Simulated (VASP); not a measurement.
Computed with PBE GGA with D4 dispersion, VASP's PBE PAW potentials (set 64) (plane waves; VASP 6.6.1).

The input files of a VASP run:

File KPOINTS:
```
Automatic mesh
0
Gamma
9 9 9
0 0 0
```

### INCAR
```
SYSTEM = Yb
PREC = Accurate
ENCUT = 520
EDIFF = 1E-7
NELM = 100
ALGO = Normal
LREAL = .FALSE.
LASPH = .TRUE.
ISMEAR = 0
SIGMA = 0.05
GGA = PE
IVDW = 13
LMAXMIX = 6
LWAVE = .FALSE.
LCHARG = .FALSE.
ISIF = 2
```

### POSCAR
```
Yb
1
    0.0000000000     2.7210642541     2.7210642541
    2.7210642541     0.0000000000     2.7210642541
    2.7210642541     2.7210642541     0.0000000000
Yb
1
Direct
  0.0000000000   0.0000000000   0.0000000000
```

POTCAR, in this order: Yb_2 (PBE.64 set). Program: vasp_std.

The resulting files:

### OSZICAR
```
       N       E                     dE             d eps       ncg     rms          rms(c)
DAV:   1     0.265043028907E+01    0.26504E+01   -0.45392E+03   600   0.873E+02
DAV:   2    -0.142088498940E+01   -0.40713E+01   -0.40131E+01   672   0.482E+01
DAV:   3    -0.145074824244E+01   -0.29863E-01   -0.29861E-01   800   0.469E+00
DAV:   4    -0.145084550160E+01   -0.97259E-04   -0.97259E-04   760   0.222E-01
DAV:   5    -0.145084554219E+01   -0.40587E-07   -0.40595E-07   744   0.496E-03    0.764E+00
DAV:   6    -0.145940717257E+01   -0.85616E-02   -0.11230E-03   672   0.312E-01    0.458E+00
DAV:   7    -0.146437909563E+01   -0.49719E-02   -0.24250E-03   664   0.487E-01    0.503E-02
DAV:   8    -0.146439202245E+01   -0.12927E-04   -0.53660E-05   656   0.722E-02    0.137E-02
DAV:   9    -0.146439475719E+01   -0.27347E-05   -0.64689E-06   800   0.257E-02    0.333E-03
DAV:  10    -0.146439385786E+01    0.89933E-06   -0.21779E-06   624   0.117E-02    0.307E-03
DAV:  11    -0.146439392005E+01   -0.62196E-07   -0.76788E-08   448   0.248E-03
   1 F= -.16355569E+01 E0= -.16355176E+01  d E =-.785006E-04
```

**OUTCAR**
```
------------------------ aborting loop because EDIFF is reached ----------------------------------------
  Edisp (eV):   -0.17116
  FORCE on cell =-STRESS in cart. coord.  units (eV):
  Direction    XX          YY          ZZ          XY          YZ          ZX
  --------------------------------------------------------------------------------------
  Total      -0.18997    -0.18997    -0.18997     0.00000     0.00000     0.00000
  in kB      -7.55340    -7.55340    -7.55340     0.00000     0.00000     0.00000
  external pressure =       -7.55 kB  Pullay stress =        0.00 kB
  volume of cell :       40.29
      direct lattice vectors                 reciprocal lattice vectors
     0.000000000  2.721064254  2.721064254    -0.183751633  0.183751633  0.183751633
     2.721064254  0.000000000  2.721064254     0.183751633 -0.183751633  0.183751633
     2.721064254  2.721064254  0.000000000     0.183751633  0.183751633 -0.183751633
 POSITION                                       TOTAL-FORCE (eV/Angst)
 -----------------------------------------------------------------------------------
      0.00000      0.00000      0.00000         0.000000      0.000000      0.000000
 -----------------------------------------------------------------------------------
    total drift:                               -0.000000     -0.000000     -0.000000
  FREE ENERGIE OF THE ION-ELECTRON SYSTEM (eV)
  ---------------------------------------------------
  free  energy   TOTEN  =        -1.6355568552 eV

  energy  without entropy=       -1.6354783546  energy(sigma->0) =       -1.63551760
```
(Selected blocks of OUTCAR.)

The 4f electrons are frozen in the core of the lanthanide potential, so the 4f levels are missing from the bands. Yb is divalent here, with a filled 4f shell that carries no moment.

The compound is Yb in the fcc structure. This cell is one point of a volume scan, at 1.06 of the reference volume.
